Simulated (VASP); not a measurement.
All values below come from r2SCAN meta-GGA, VASP's PBE PAW potentials (set 64) (plane waves; VASP).

A VASP calculation is set up with these files.

**POSCAR**
```
Bi
1.0
  4.3171047698  -2.2682046933   0.0543976269
  4.3171047698   2.2682046933   0.0543976269
  3.0784127566   0.0000000000   3.7826551471
Bi
2
Cartesian
  2.7105273179   0.0000000000   0.9005568823
  9.0020949783   0.0000000000   2.9908935186
```

### KPOINTS
```
kpoints
0
gamma
6 6 6
0 0 0
```

### INCAR
```
SYSTEM = Bi
PREC = Accurate
ENCUT = 400
EDIFF = 1E-6
NELM = 100
ALGO = Normal
LREAL = .FALSE.
LASPH = .TRUE.
ISMEAR = 0
SIGMA = 0.05
METAGGA = R2SCAN
LMIXTAU = .TRUE.
LMAXMIX = 4
LWAVE = .FALSE.
LCHARG = .FALSE.
IBRION = 2
ISIF = 3
NSW = 60
EDIFFG = -0.01
```

POTCAR, in this order: Bi_d (PBE.64 set). Program: vasp_std.

The resulting files:

File OSZICAR:
```
       N       E                     dE             d eps       ncg     rms          rms(c)
DAV:   1     0.170157413609E+03    0.17016E+03   -0.14960E+04  1216   0.162E+03
DAV:   2    -0.999641789831E+02   -0.27012E+03   -0.26561E+03  1222   0.434E+02
DAV:   3    -0.123040853889E+03   -0.23077E+02   -0.22800E+02  1399   0.155E+02
DAV:   4    -0.123874813143E+03   -0.83396E+00   -0.83287E+00  1398   0.323E+01
DAV:   5    -0.123916145345E+03   -0.41332E-01   -0.41331E-01  1646   0.610E+00    0.146E+00
DAV:   6    -0.117829213138E+03    0.60869E+01   -0.21194E+00  1324   0.259E+01    0.102E+00
DAV:   7    -0.116865240366E+03    0.96397E+00   -0.17495E-01  1228   0.534E+00    0.624E-01
DAV:   8    -0.117469633283E+03   -0.60439E+00   -0.17046E-01  1216   0.324E+00    0.144E-01
DAV:   9    -0.116878501024E+03    0.59113E+00   -0.14895E-01  1216   0.358E+00    0.118E-01
DAV:  10    -0.117019689800E+03   -0.14119E+00   -0.82786E-02  1216   0.218E+00    0.116E-01
DAV:  11    -0.117019166686E+03    0.52311E-03   -0.38022E-03  1351   0.656E-01    0.848E-02
DAV:  12    -0.117025289162E+03   -0.61225E-02   -0.31553E-03  1219   0.547E-01    0.417E-02
DAV:  13    -0.117025939749E+03   -0.65059E-03   -0.26022E-03  1216   0.486E-01    0.401E-02
DAV:  14    -0.117025942613E+03   -0.28634E-05   -0.29930E-04  1219   0.173E-01    0.186E-02
DAV:  15    -0.117027084252E+03   -0.11416E-02   -0.23915E-04  1228   0.181E-01    0.785E-03
DAV:  16    -0.117027387880E+03   -0.30363E-03   -0.10034E-04  1231   0.963E-02    0.376E-03
DAV:  17    -0.117027379663E+03    0.82177E-05   -0.10226E-05  1027   0.330E-02    0.400E-03
DAV:  18    -0.117027409386E+03   -0.29724E-04   -0.11837E-05  1161   0.392E-02    0.329E-03
DAV:  19    -0.117027417734E+03   -0.83476E-05   -0.45730E-06   966   0.236E-02    0.579E-04
DAV:  20    -0.117027418177E+03   -0.44343E-06   -0.33504E-07   683   0.775E-03
   1 F= -.11702742E+03 E0= -.11702707E+03  d E =-.117027E+03
       N       E                     dE             d eps       ncg     rms          rms(c)
DAV:   1    -0.117027828059E+03   -0.41033E-03   -0.22901E-02  1360   0.202E+00    0.114E-01
DAV:   2    -0.117027486796E+03    0.34126E-03   -0.12682E-03  1315   0.491E-01    0.496E-02
DAV:   3    -0.117027408088E+03    0.78708E-04   -0.49342E-04  1580   0.313E-01    0.686E-03
DAV:   4    -0.117027426696E+03   -0.18609E-04   -0.39911E-05  1216   0.579E-02    0.415E-03
DAV:   5    -0.117027429888E+03   -0.31919E-05   -0.51211E-06   960   0.207E-02    0.227E-03
DAV:   6    -0.117027430220E+03   -0.33152E-06   -0.50806E-06  1102   0.283E-02
   2 F= -.11702743E+03 E0= -.11702707E+03  d E =-.120422E-04
       N       E                     dE             d eps       ncg     rms          rms(c)
DAV:   1    -0.117027471858E+03   -0.41970E-04   -0.20356E-03  1357   0.601E-01    0.347E-02
DAV:   2    -0.117027441794E+03    0.30063E-04   -0.11316E-04  1315   0.147E-01    0.151E-02
DAV:   3    -0.117027433764E+03    0.80299E-05   -0.45215E-05  1571   0.946E-02    0.201E-03
DAV:   4    -0.117027434829E+03   -0.10646E-05   -0.40135E-06   960   0.174E-02    0.112E-03
DAV:   5    -0.117027434721E+03    0.10776E-06   -0.43949E-07   683   0.582E-03
   3 F= -.11702743E+03 E0= -.11702708E+03  d E =-.165440E-04
```

OUTCAR:
```
------------------------ aborting loop because EDIFF is reached ----------------------------------------
  FORCE on cell =-STRESS in cart. coord.  units (eV):
  Direction    XX          YY          ZZ          XY          YZ          ZX
  --------------------------------------------------------------------------------------
  Total        0.0142508      0.0191075      0.0185714      0.0000000      0.0000000     -0.0016136
  in kB        0.3116553      0.4178687      0.4061443      0.0000000      0.0000000     -0.0352888
  external PRESSURE =       0.3785561 kB  Pullay stress =       0.0000000 kB
  volume of cell :       73.26
      direct lattice vectors                 reciprocal lattice vectors
     4.315608910 -2.267695378  0.054210494     0.117054990 -0.220488168 -0.095250184
     4.315608910  2.267695378  0.054210494     0.117054990  0.220488168 -0.095250184
     3.077195040  0.000000000  3.781630851    -0.003356017  0.000000000  0.267167040
 POSITION                                       TOTAL-FORCE (eV/Angst)
 -----------------------------------------------------------------------------------
      2.70901      0.00000      0.90005        -0.007395      0.000000     -0.002457
      8.99940      0.00000      2.99000         0.007395      0.000000      0.002457
 -----------------------------------------------------------------------------------
    total drift:                                0.000000      0.000000      0.000000
  FREE ENERGIE OF THE ION-ELECTRON SYSTEM (eV)
  ---------------------------------------------------
  free  energy   TOTEN  =      -117.0274347214 eV

  energy  without entropy=     -117.0267224771  energy(sigma->0) =     -117.02707860

 reached required accuracy - stopping structural energy minimisation
```
(Selected blocks of OUTCAR.)

**CONTCAR**
```
Bi
   1.00000000000000
     4.3156089100334007   -2.2676953784887108    0.0542104943991197
     4.3156089100334007    2.2676953784887108    0.0542104943991197
     3.0771950395105043    0.0000000000000000    3.7816308514996946
  Bi
     2
Direct
     0.2313732594984499    0.2313732594984499    0.2313732594984484
     0.7686267405015501    0.7686267405015501    0.7686267405015516
```

OUTCAR:
```
 val. band max:        5.6823251541   @ k =   0.3333   0.1667   0.1667

 cond. band min:       5.7479802783   @ k =   0.5000  -0.0000   0.0000


 Fermi energy:         5.7235953504

 k-point     1 :       0.0000    0.0000    0.0000
  band No.  band energies     occupation
      1     -17.7808      2.00000
      2     -17.7807      2.00000
      3     -17.6245      2.00000
      4     -17.6245      2.00000
      5     -17.6027      2.00000
      6     -17.4320      2.00000
      7     -17.4197      2.00000
      8     -17.4197      2.00000
      9     -17.2977      2.00000
     10     -17.2977      2.00000
     11      -7.6854      2.00000
     12      -1.9613      2.00000
     13       4.1151      2.00000
     14       4.5996      2.00000
     15       4.5996      2.00000
     16       8.1463      0.00000
     17       8.7559      0.00000
     18       8.7559      0.00000
     19      11.9921      0.00000

 k-point     2 :       0.1667   -0.0000    0.0000
  band No.  band energies     occupation
      1     -17.7643      2.00000
      2     -17.7555      2.00000
      3     -17.6177      2.00000
      4     -17.6084      2.00000
      5     -17.5895      2.00000
      6     -17.4458      2.00000
      7     -17.4330      2.00000
      8     -17.4258      2.00000
      9     -17.3253      2.00000
     10     -17.3147      2.00000
     11      -7.4182      2.00000
     12      -2.5222      2.00000
     13       4.2058      2.00000
     14       4.5241      2.00000
     15       4.5375      2.00000
     16       7.6621      0.00000
     17       8.0974      0.00000
     18       8.3081      0.00000
     19      11.3032      0.00000

 k-point     3 :       0.3333   -0.0000   -0.0000
  band No.  band energies     occupation
      1     -17.7261      2.00000
      2     -17.6870      2.00000
      3     -17.6062      2.00000
      4     -17.5673      2.00000
      5     -17.5507      2.00000
      6     -17.4911      2.00000
      7     -17.4690      2.00000
...
```

Unless said otherwise, spin-orbit coupling is left out, though it shifts the bands of the heavy elements here.

The compound is Bi in the a7 structure. This run relaxes it. Symmetry was kept, so distortions that lower it aren't found. The start is the result of an earlier pass. The band edges in OUTCAR are read only at the points of the 6×6×6 mesh and without spin-orbit coupling, so the small gap between them doesn't make Bi a semiconductor: it is a semimetal.
